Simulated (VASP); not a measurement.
Consider the following.

```
Tc
1.0
    1.37904    -2.33671     0.00000
    1.37904     2.33671     0.00000
    0.00000     0.00000     4.34709
Tc
2
Direct
  0.33333   0.66667   0.25000
  0.67671   0.34337   0.75000
```

Calculation: PBE GGA, VASP's PBE PAW potentials (set 64) (plane waves; VASP). Settings: 400 eV cut-off, 14×14×8 Γ-centred mesh, first-order Methfessel-Paxton smearing of 0.10 eV, potentials Tc_pv.

Which forces act on the atoms, in eV/Å?

| atom | Fx | Fy | Fz |
|---|---|---|---|
| Tc1 | 0.072 | 0.106 | 0.000 |
| Tc2 | -0.072 | -0.106 | 0.000 |

Give the stress tensor in GPa (positive for a compressed cell).

```
 3.98  -0.89   0.00
-0.89  10.54   0.00
 0.00   0.00   8.99
```
The pressure is its mean diagonal, 7.84 GPa.

The compound is Tc in the hcp structure. The cell was not relaxed at this level, atoms are displaced from their ideal sites.
